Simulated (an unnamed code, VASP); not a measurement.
**ZnPd (ZnPd in the L11 ordering): VASP beside the unnamed code**

Wanted: the spread between two codes on one cell, functional and k mesh. The cell is generated by rule, not measured, and may not be a known phase. The cell is taken from a series of runs on this material, whose earlier steps may have relaxed, scaled, displaced or heated it; both programs get it as it stands.

Program: the unnamed code. Level of theory: plane waves, with VASP 6.6.1 beside it; PBEsol. Results are calculated unless marked as measured.

## 1. The starting structure

The structure is trigonal, space group R-3m (No. 166). The conventional cell has a = 2.864 Å, b = 2.864 Å, c = 11.972 Å, α = 90.00°, β = 90.00°, γ = 120.00°. Nearest to Pd lie 6 Zn at 2.59 Å and 6 Pd at 2.86 Å. Nearest to Zn lie 6 Pd at 2.59 Å and 6 Zn at 2.86 Å. Farther neighbours are not listed.

## 2. The unnamed code: relaxation of cell and atoms, PBEsol, pair 1

The unnamed code runs on its default PAW (the set named soft_2) files.

The relaxed volume is the usual yardstick between codes: in a stiff, nearly cubic crystal its relative difference is about their pressure difference at one cell divided by the bulk modulus.

input.yaml

```yaml
crystal:
  lattice:
    - [3.6539443638, 1.6290658828, 1.6290658828]
    - [1.6290658828, 3.6539443638, 1.6290658828]
    - [1.6290658828, 1.6290658828, 3.6539443638]
  atoms:
    - { symbol: Pd, position: [0.0, 0.0, 0.0] }
    - { symbol: Zn, position: [0.5, 0.5, 0.5] }
kpoints:
  mp_grid: { grid: [12, 12, 12] }
hamiltonian:
  xc: pbesol
scf:
  occupations: { method: methfessel_paxton, width: 0.2 }
output:
  forces: true
  stress: true
  eigenvalues: true
  write_density: true
  write_potential: true
  elf: true
  volumetric_format: npy
relax:
  adjacent_minimum: "off"
  f_tol: 0.001
  max_steps: 60
  cell: { stress_tol: 0.01 }
```

Launch:

```bash
$ dft run input.yaml --threads 4 --pin off --max-ram 8192MiB --backend cpu --events-out ev --progress --plain --runs-dir out
```

Numbers of over 12 decimals in the logs are rounded to 6 here.

Log:

```text
basis.fft_grid_basis auto: the FFT boxes are laid along the combinations [[1, -1, 0], [0, 1, 0], [0, -1, 1]] of the cell's own vectors, 2.864, 4.320 and 2.864 Å long. The dense box has 20×30×20 points. Along the cell's own vectors, as sized, it would have 30×30×30, 2.25 times as many. Of the 12 symmetry operations that the crystal satisfies within crystal.symmetry.tolerance (time reversal apart; of a slab, those that [...]
Engine: dft, aarch64-unknown-linux-gnu
Pseudopotentials: kind: paw
Pseudopotential: Pd, paw, valence charge 18, recommended cutoff 420 eV (normal), Pd.paw
Pseudopotential: Zn, paw, valence charge 12, recommended cutoff 420 eV (normal), Zn.paw
Functional definition: PBEsol
  exchange = pbesol_x
  correlation = pbesol_c
Crystal: 2 atoms, lattice volume = 28.340 Å³
Basis set: ecut = 420 eV, 553 PW (Γ), FFT grids on a1−a2, a2, −a2+a3, exchange–correlation on 40×60×40 points (8 copies of the dense FFT grid, shifted against one another)
Bands: 19, of which v1, the nominal top of the filled ones, is band 15 counted from 1 (14 counted from 0)
Symmetry: 12 space group operations
Space group: R-3m (ITA 166), of the structure as read, at distance tolerance 3.0e-5 Å
k-points: 189 of 1728
Non-local potential: Pd, projectors of the file, l = 0: 2, l = 1: 2, l = 2: 2, l = 3: 1
Non-local potential: Zn, projectors of the file, l = 0: 2, l = 1: 2, l = 2: 3, l = 3: 1
PAW form: soft (Blöchl's): semilocal exchange-correlation on the pseudo side does not see the compensation charge
PAW frozen core: Pd, regenerated for the run's functional, and the local potential with it (the file was generated under x = pbe(κ = 0.804, μ = 0.219515), c = pbe(β = 0.066725))
PAW frozen core: Zn, regenerated for the run's functional, and the local potential with it (the file was generated under x = pbe(κ = 0.804, μ = 0.219515), c = pbe(β = 0.066725))
PAW one-centre angular grid: Pd, 590 points (default); XC on 64 Gauss nodes
PAW one-centre angular grid: Zn, 590 points (default); XC on 64 Gauss nodes
Initial density: superposition of atomic densities (neutral atoms: chi_scale 0, normalization atom), corrected by the library's trained network
Initial wavefunctions: pseudopotential atomic-orbital guess
Functional: x = pbesol(κ = 0.804, μ = 0.123457), c = pbesol(β = 0.046)
SCF iter   1: F=—  HF=-10188.406408 eV  |F-HF|=—  |Δ(HF+E_count)|=         —  Δρ=8.92e-3  dr2=2.19e-2  ethr=1.77e-3  ⟨swp⟩=5.0  Hψ=16836  notcnv=0
preconditioner: auto → Kerker (q_TF=auto, 2.754 Å⁻¹)  [metal: Δε(μ)=0.029 eV  Ē_g=11.695 eV  σ=0.200 eV  W_gap=0.12  n_scr=14 (ndim 8)  ℏωp=32.7 eV  f_vac=0.000  D(μ)=1.09/eV (n_scr^D=8)]
SCF iter   2: F=—  HF=-10188.402110 eV  |F-HF|=—  |Δ(HF+E_count)|=   4.30e-3  S|Δr|=    0.00e0  Δρ=1.80e-3  dr2=1.02e-3  ethr=7.29e-5  ⟨swp⟩=2.6  Hψ=7339  notcnv=0
SCF iter   3: F=—  HF=-10188.401857 eV  |F-HF|=—  |Δ(HF+E_count)|=   2.53e-4  S|Δr|=    0.00e0  Δρ=1.43e-3  dr2=4.97e-4  ethr=3.40e-6  ⟨swp⟩=2.0  Hψ=4547  notcnv=0
SCF iter   4: F=—  HF=-10188.401746 eV  |F-HF|=—  |Δ(HF+E_count)|=   1.11e-4  S|Δr|=    0.00e0  Δρ=5.52e-4  dr2=1.54e-4  ethr=1.66e-6  ⟨swp⟩=2.0  Hψ=4636  notcnv=0
SCF iter   5: F=—  HF=-10188.401695 eV  |F-HF|=—  |Δ(HF+E_count)|=   5.10e-5  S|Δr|=    0.00e0  Δρ=2.42e-4  dr2=1.86e-5  ethr=5.12e-7  ⟨swp⟩=2.0  Hψ=4791  notcnv=0
SCF iter   6: F=—  HF=-10188.401691 eV  |F-HF|=—  |Δ(HF+E_count)|=   4.60e-6  S|Δr|=    0.00e0  Δρ=4.65e-5  dr2=1.16e-6  ethr=6.20e-8  ⟨swp⟩=2.6  Hψ=5589  notcnv=0
SCF iter   7: F=-10188.401690 eV  HF=-10188.401690 eV  |F-HF|=2.57e-8  |Δ(HF+E_count)|=   5.39e-8  S|Δr|=    0.00e0  Δρ=1.60e-5  dr2=2.79e-8  ethr=3.33e-10  ⟨swp⟩=6.3  Hψ=22618  notcnv=0
SCF 1 converged in 7 iterations: F = -10188.401690 eV  dr2 = 2.79e-8
  greatest PAW one-centre occupation: 0.999 electrons in one spin orbital (limit 2), on the Pd atom at site 0 (counted from 0), in its partial waves of l = 0
relax step   1: F+E_penalty+E_count = -10188.40169050 eV  Δ(F+E_penalty+E_count) = +0.000e0 eV  max|allowed force component| = 1.094e-28 eV/Å  Δτ_max = 0.0000 Å  P = -0.003 GPa  Ω = 28.340 Å³  (7 SCF iters, dr2 threshold 1.00e-7 eV, accepted)
[...]
relax step   2: F+E_penalty+E_count = -10188.40169189 eV  Δ(F+E_penalty+E_count) = -1.397e-6 eV  max|allowed force component| = 1.346e-28 eV/Å  Δτ_max = 0.0000 Å  P = -0.011 GPa  Ω = 28.344 Å³  energy of the carried Pulay correction = -2.138e-6 eV  (4 SCF iters, dr2 threshold 9.13e-9 eV, accepted)
[...]
relax step   3: F+E_penalty+E_count = -10188.40169614 eV  Δ(F+E_penalty+E_count) = -4.243e-6 eV  max|allowed force component| = 7.573e-29 eV/Å  Δτ_max = 0.0000 Å  P = +0.042 GPa  Ω = 28.338 Å³  energy of the carried Pulay correction = +1.058e-6 eV  (4 SCF iters, dr2 threshold 5.42e-9 eV, accepted)
[...]
relax step   4: F+E_penalty+E_count = -10188.40169189 eV  Δ(F+E_penalty+E_count) = +4.243e-6 eV  max|allowed force component| = 1.946e-29 eV/Å  Δτ_max = 0.0000 Å  P = -0.009 GPa  Ω = 28.347 Å³  energy of the carried Pulay correction = -4.175e-6 eV  (5 SCF iters, dr2 threshold 7.30e-9 eV, accepted)
[...]
relax step   5: F+E_penalty+E_count = -10188.40169454 eV  Δ(F+E_penalty+E_count) = -2.650e-6 eV  max|allowed force component| = 1.893e-29 eV/Å  Δτ_max = 0.0000 Å  P = -0.008 GPa  Ω = 28.347 Å³  stress off target by 9.64e-3 GPa  SCF on the basis re-selected at this cell (its energy is not comparable with the rows above)  (6 SCF iters)
basis re-selected at this cell: Δ(F+E_penalty+E_count) = -2.650e-6 eV, ΔP = +0.000 GPa vs the last step (what re-selecting the basis moved, of the pressure what is left beyond the Pulay correction that the steps carried, after the strain that the cell walked since its last selection, with what the two solves' SCF thresholds leave and, on support functions, any second-order correction that the steps lacked; it is no m [...]
SCF converged after 6 iterations
Stability not checked: this state was not tested for a lower state beside it, because cold or Methfessel-Paxton smearing, or corrected tetrahedra, fill the levels in a way that the test cannot read (fill_not_monotonic; see scf.lower_state_search)
Free energy (F): -10188.401695 eV
Harris-Foulkes:  -10188.401695 eV  (|F-HF|=1.82e-12)
Internal energy: -10188.399433 eV  (E = F + TS)
E sigma→0 (E₀):  -10188.401129 eV
Entropy (-TS):   -0.002262 eV (-1.131 meV/atom)
Fermi energy:    16.176325 eV
--- Per-component energies (eV) ---
  E_band       = -91.830743
  E_kinetic    = 646.945186
  E_local      = -3335.734357  (includes V_loc(G=0)·N_el)
  E_nonlocal   = 831.896023
  E_hartree    = 1376.432614
  E_xc         = -304.898996
  E_vxc        = -265.667324  (∫ρ·V_xc dr)
  E_paw        = -5473.609278  (= ΣΔE_a)
  E_vpaw       = -722.135326  (= ΣTr[D̂ρ^β])
  E_aug_tail   = -0.000143  (compensation charges beyond the density's cutoff)
  E_ewald      = -3930.530361
  E_core_change = 1.099879  (= ΣΔE_core)
  E_smearing   = -0.002262  (= −TS)
  E_closure    = 0.000000  (closes the sum)
  Σ components = -10188.401695   (vs F -10188.401695, Δ=0.00e0)
--- Forces (eV/Å), atoms counted from 1 ---
  atom   1  Pd    -0.00000000    -0.00000000    -0.00000000
  atom   2  Zn    -0.00000000     0.00000000     0.00000000
  max |Σ_I F_I| component: 2.95e-29 eV/Å
--- Stress (GPa, compression-positive) ---
       -0.008443       0.001194       0.001194
        0.001194      -0.008443       0.001194
        0.001194       0.001194      -0.008443
  P = ⅓ Tr σ = -0.0084 GPa (-0.084 kbar)
--- Band table (eV; the first three rows and the last of 189) ---
  k-point 0: bands = [... 11 lower, 13.5377, 13.5377, 14.6479, 14.6479, 16.5102, 22.2893, 30.7971, 30.7971]
  k-point 1: bands = [... 11 lower, 13.4371, 13.6519, 14.1787, 14.5919, 17.1201, 22.3911, 29.3399, 30.4457]
  k-point 2: bands = [... 11 lower, 13.2112, 13.4937, 13.9784, 14.4377, 18.2079, 22.7585, 26.5626, 29.7059]
  k-point 188: bands = [... 11 lower, 13.0225, 13.3364, 13.3364, 14.4197, 14.4197, 29.8967, 32.0862, 32.5163]
--- Relaxed structure (4 steps of the walk, 4 accepted, 1 SCFs on fresh bases) ---
  F+E_penalty+E_count = -10188.40169454 eV   max|allowed force component| = 1.893e-29 eV/Å   (the final SCF, on the basis selected at the relaxed cell)
  cell:  # Å, volume = 28.3474 Å³
    - [3.652943, 1.627088, 1.627088]
    - [1.627088, 3.652943, 1.627088]
    - [1.627088, 1.627088, 3.652943]
  atoms:
    - { symbol: Pd, position: [0, 0, 0] }
    - { symbol: Zn, position: [0.500000, 0.500000, 0.500000] }
```

Wall time 7.7 s (4 threads of Arm Neoverse V2, shared host); peak memory 0.41 GiB.

## 3. VASP: relaxation of cell and atoms, PBEsol, pair 1

The same cell, functional, mesh and smearing now go to VASP, with its own data sets.

Lines of VASP's logs that name or quote its potential files are left out.

INCAR

```
SYSTEM = ZnPd
PREC = Accurate
ENCUT = 500
EDIFF = 1E-07
NELM = 120
ISMEAR = 1
SIGMA = 0.2
LREAL = .FALSE.
ALGO = Normal
GGA = PS
NBANDS = 17
LASPH = .TRUE.
LORBIT = 11
LWAVE = .FALSE.
LCHARG = .FALSE.
ISIF = 3
IBRION = 2
NSW = 80
EDIFFG = -0.005
GGA_COMPAT = .FALSE.
NELMIN = 4
KPAR = 2
```

POSCAR

```
ZnPd
1.0
    3.6539440000      1.6290660000      1.6290660000
    1.6290660000      3.6539440000      1.6290660000
    1.6290660000      1.6290660000      3.6539440000
Pd Zn
1 1
Direct
    0.0000000000      0.0000000000      0.0000000000
    0.5000000000      0.5000000000      0.5000000000
```

KPOINTS

```
Automatic mesh
0
Gamma
12 12 12
0 0 0
```

PAW data sets: Pd and Zn (PBE family, release 64).

Launch:

```bash
$ mpirun -np 2 vasp_std
```

Log:

```text
[banner, memory and clock lines left out]
running    2 mpi-ranks, on    1 nodes
 distrk:  each k-point on    1 cores,    2 groups
 distr:  one band on    1 cores,    1 groups

 POSCAR found type information on POSCAR PdZn
 POSCAR found :  2 types and       2 ions
|                                                                             |
|               ----> ADVICE to this user running VASP <----                  |
|                                                                             |
|     You enforced a specific xc type in the INCAR file but a different       |
|     [... a line on the potential file left out ...]
|     I HOPE YOU KNOW WHAT YOU ARE DOING!                                     |
|                                                                             |

 LDA part: xc-table for (Slater+PW92), standard interpolation
 POSCAR, INCAR and KPOINTS ok, starting setup
 FFT: planning ... GRIDC
 FFT: planning ... GRID_SOFT
 FFT: planning ... GRID
 WAVECAR not read
 entering main loop
       N       E                     dE             d eps       ncg     rms          rms(c)
DAV:   1     0.115363702239E+03    0.11536E+03   -0.10727E+04  6474   0.168E+03
DAV:   2    -0.452229584868E+01   -0.11989E+03   -0.11462E+03  6618   0.305E+02
DAV:   3    -0.878809227841E+01   -0.42658E+01   -0.42365E+01  7399   0.652E+01
DAV:   4    -0.882860125931E+01   -0.40509E-01   -0.40496E-01  7233   0.543E+00
DAV:   5    -0.882937783486E+01   -0.77658E-03   -0.77655E-03  7301   0.790E-01    0.794E+00
DAV:   6    -0.843441669494E+01    0.39496E+00   -0.10721E+00  7790   0.290E+01    0.441E+00
DAV:   7    -0.839120991047E+01    0.43207E-01   -0.11218E-01  7159   0.393E+00    0.185E+00
DAV:   8    -0.838262928459E+01    0.85806E-02   -0.11412E-02  8175   0.163E+00    0.334E-01
DAV:   9    -0.838231143041E+01    0.31785E-03   -0.20822E-03  6744   0.567E-01    0.112E-01
DAV:  10    -0.838216615987E+01    0.14527E-03   -0.37846E-04  7992   0.353E-01    0.478E-02
DAV:  11    -0.838216149632E+01    0.46636E-05   -0.35577E-05  7250   0.657E-02    0.106E-02
DAV:  12    -0.838216167467E+01   -0.17835E-06   -0.17266E-06  6864   0.134E-02    0.428E-03
DAV:  13    -0.838216176754E+01   -0.92874E-07   -0.54842E-07  7044   0.123E-02
   1 F= -.83821618E+01 E0= -.83813856E+01  d E =-.838216E+01
 curvature:   0.00 expect dE= 0.000E+00 dE for cont linesearch  0.000E+00
 trial: gam= 0.00000 g(F)=  0.100E-57 g(S)=  0.488E-03 ort = 0.000E+00 (trialstep = 0.100E+01)
 search vector abs. value=  0.488E-03
 bond charge predicted
       N       E                     dE             d eps       ncg     rms          rms(c)
DAV:   1    -0.839241310141E+01   -0.10251E-01   -0.12388E-01  6623   0.576E+00    0.717E-01
DAV:   2    -0.838338398335E+01    0.90291E-02   -0.42563E-02  6759   0.291E+00    0.247E-01
DAV:   3    -0.838250621113E+01    0.87777E-03   -0.30464E-03  7987   0.935E-01    0.143E-01
DAV:   4    -0.838224658002E+01    0.25963E-03   -0.40858E-04  7828   0.315E-01    0.646E-02
DAV:   5    -0.838216701610E+01    0.79564E-04   -0.43363E-05  8357   0.175E-01    0.584E-03
DAV:   6    -0.838216780902E+01   -0.79292E-06   -0.75141E-06  7278   0.263E-02    0.253E-03
DAV:   7    -0.838216806415E+01   -0.25513E-06   -0.18700E-07  5814   0.529E-03    0.998E-04
DAV:   8    -0.838216812976E+01   -0.65611E-07   -0.14305E-08  3297   0.363E-03
   2 F= -.83821681E+01 E0= -.83813750E+01  d E =-.636222E-05
 trial-energy change:   -0.000006  1 .order   -0.000011   -0.000488    0.000467
 step:   0.5045(harm=  0.5110)  dis= 0.00000  next Energy=    -8.382284 (dE=-0.123E-03)
 bond charge predicted
       N       E                     dE             d eps       ncg     rms          rms(c)
DAV:   1    -0.838479645117E+01   -0.26284E-02   -0.30385E-02  6622   0.283E+00    0.356E-01
DAV:   2    -0.838256744751E+01    0.22290E-02   -0.10414E-02  6780   0.148E+00    0.120E-01
DAV:   3    -0.838236161859E+01    0.20583E-03   -0.72103E-04  8216   0.457E-01    0.691E-02
DAV:   4    -0.838230067235E+01    0.60946E-04   -0.10033E-04  7819   0.159E-01    0.313E-02
DAV:   5    -0.838228353511E+01    0.17137E-04   -0.10747E-05  8350   0.882E-02    0.298E-03
DAV:   6    -0.838228359949E+01   -0.64387E-07   -0.18452E-06  7307   0.131E-02    0.132E-03
DAV:   7    -0.838228347914E+01    0.12035E-06   -0.44925E-08  3465   0.246E-03    0.513E-04
DAV:   8    -0.838228345056E+01    0.28580E-07   -0.56724E-09  3267   0.200E-03
   3 F= -.83822835E+01 E0= -.83814988E+01  d E =-.121683E-03
 curvature:  -0.26 expect dE=-0.374E-05 dE for cont linesearch -0.592E-07
 trial: gam= 0.00820 g(F)=  0.320E-58 g(S)=  0.146E-04 ort = 0.106E-04 (trialstep = 0.901E+00)
 search vector abs. value=  0.148E-04
 reached required accuracy - stopping structural energy minimisation
```

Hardware: 2 MPI ranks of Intel Xeon Platinum 8559C (Emerald Rapids), shared host.

Parts of OUTCAR (step 3):

```text
ion  position               nearest neighbor table
   1  0.000  0.000  0.000-   2 2.59   2 2.59   2 2.59   2 2.59   2 2.59   2 2.59
   2  0.500  0.500  0.500-   1 2.59   1 2.59   1 2.59   1 2.59   1 2.59   1 2.59

  LATTYP: Found a trigonal (rhomboedric) cell.
 ALAT       =     4.3196086420
 COS(alpha) =     0.7802601008

 Subroutine GETGRP returns: Found 12 space group operations
 (whereof 12 operations were pure point group operations)

The static configuration has the point symmetry D_3d.

 Found    189 irreducible k-points:

   k-points           NKPTS =    189   k-points in BZ     NKDIM =    189   number of bands    NBANDS=     17

   dimension x,y,z NGX =    32 NGY =   32 NGZ =   32
   dimension x,y,z NGXF=    64 NGYF=   64 NGZF=   64

   ENCUT  =  500.0 eV  36.75 Ry    6.06 a.u.   7.88  7.88  7.88*2*pi/ulx,y,z

   NELECT =      22.0000    total number of electrons

 k-points in reciprocal lattice and weights: Automatic mesh
   0.00000000  0.00000000  0.00000000       0.001
   0.08333333  0.00000000  0.00000000       0.003
   0.16666667  0.00000000  0.00000000       0.003
   0.25000000  0.00000000  0.00000000       0.003
   0.33333333  0.00000000  0.00000000       0.003
   0.41666667  0.00000000  0.00000000       0.003
   0.50000000  0.00000000  0.00000000       0.002
   0.08333333  0.08333333  0.00000000       0.003
   0.16666667  0.08333333  0.00000000       0.007
[...]
-0.41666667  0.50000000  0.41666667       0.003
   0.50000000  0.50000000  0.50000000       0.001

 average (electrostatic) potential at core
       1 -73.6681       2 -32.4296

 E-fermi :   6.6782

 k-point     1 :       0.0000    0.0000    0.0000
  band No.  band energies     occupation
    ...
      7       2.5578      2.00000
      8       4.0527      2.00000
      9       4.0527      2.00000
     10       5.1531      2.00000
     11       5.1531      2.00000
     12       6.9936     -0.04823
     13      12.7427      0.00000
     14      21.3525      0.00000
     15      21.3525      0.00000
     16      21.9780      0.00000
    ...

 k-point     2 :       0.0833    0.0000    0.0000
  band No.  band energies     occupation
    ...
      7       2.6467      2.00000
      8       3.9522      2.00000
      9       4.1670      2.00000
     10       4.6839      2.00000
     11       5.0980      2.00000
     12       7.6033     -0.00000
     13      12.8461      0.00000
     14      19.8842      0.00000
     15      20.9914      0.00000
     16      21.9372      0.00000
    ...

 k-point     3 :       0.1667    0.0000    0.0000
  band No.  band energies     occupation
    ...
      7       2.8361      2.00000
      8       3.7236      2.00000
      9       4.0031      2.00000
     10       4.4938      2.00000
     11       4.9463      2.00000
     12       8.6880     -0.00000
     13      13.2182      0.00000
     14      17.0845      0.00000
     15      20.2359      0.00000
     16      21.5626      0.00000
    ...

  Total       -0.0032151     -0.0032151     -0.0032151      0.0097971      0.0097971      0.0097971
  in kB       -0.1812495     -0.1812495     -0.1812495      0.5523101      0.5523101      0.5523101
  external PRESSURE =      -0.1812495 kB  Pullay stress =       0.0000000 kB

  energy-cutoff  :      500.00
  volume of cell :       28.42
      direct lattice vectors                 reciprocal lattice vectors
     3.658168646  1.631888418  1.631888418     0.377166121 -0.116349033 -0.116349033
     1.631888418  3.658168646  1.631888418    -0.116349033  0.377166121 -0.116349033
     1.631888418  1.631888418  3.658168646    -0.116349033 -0.116349033  0.377166121

 POSITION                                       TOTAL-FORCE (eV/Angst)
 -----------------------------------------------------------------------------------
      0.00000      0.00000      0.00000         0.000000      0.000000      0.000000
      3.46097      3.46097      3.46097        -0.000000     -0.000000     -0.000000
 -----------------------------------------------------------------------------------
    total drift:                               -0.000000      0.000000     -0.000000

  FREE ENERGIE OF THE ION-ELECTRON SYSTEM (eV)
  ---------------------------------------------------
  free  energy   TOTEN  =        -8.3822834506 eV

  energy  without entropy=       -8.3799295677  energy(sigma->0) =       -8.38149882

 reached required accuracy - stopping structural energy minimisation

 total charge
# of ion       s       p       d       tot
------------------------------------------
    1        0.469   0.493   8.583   9.545
    2        0.613   0.464   9.759  10.836
--------------------------------------------------
tot          1.082   0.956  18.343  20.381

[... 3 further parts left out ...]
```

CONTCAR:

```
ZnPd
   1.00000000000000
     3.6581686458253131    1.6318884182364723    1.6318884182364723
     1.6318884182364723    3.6581686458253131    1.6318884182364723
     1.6318884182364723    1.6318884182364723    3.6581686458253131
  Pd              Zn
     1     1
Direct
     0.0000000000000000    0.0000000000000000    0.0000000000000000
     0.5000000000000000    0.5000000000000000    0.5000000000000000
```

## 4. Comparison

Known differences besides the potentials themselves: the data sets hold 30 valence electrons in the unnamed code (on its default PAW (the set named soft_2) files) and 22 in VASP; the cutoff is 420 eV in the unnamed code and 500 eV in VASP; the unnamed code makes its cores anew for this functional, VASP keeps those of its PBE data sets; the unnamed code adds a Pulay correction to the stress that steers its cell, VASP none. Total energies have different zeros and are not compared.

Compared:

| quantity | unnamed code | VASP | difference |
| --- | --- | --- | --- |
| volume (Å³) | 28.35 | 28.42 | -0.26 % |
| edge a after relaxation, in the typed setting (Å) | 4.317 | 4.325 | -0.18 % |

(Continued in part 2 of 2.)

[Lines on the potential files, build, host, timing and source positions are cut from VASP's logs without a mark.]

[Logs are printed without paths, hosts, clocks, repeated set-up lines and the standing remarks that a program may print on its own settings, such as how far it seeks lower states.]

[Hosts, paths, dates, database ids (printed as entryN), source tags and the programs' standing remarks are cut or masked in the printed files.]

[VASP runs that did not converge can be left out without a line of their own.]
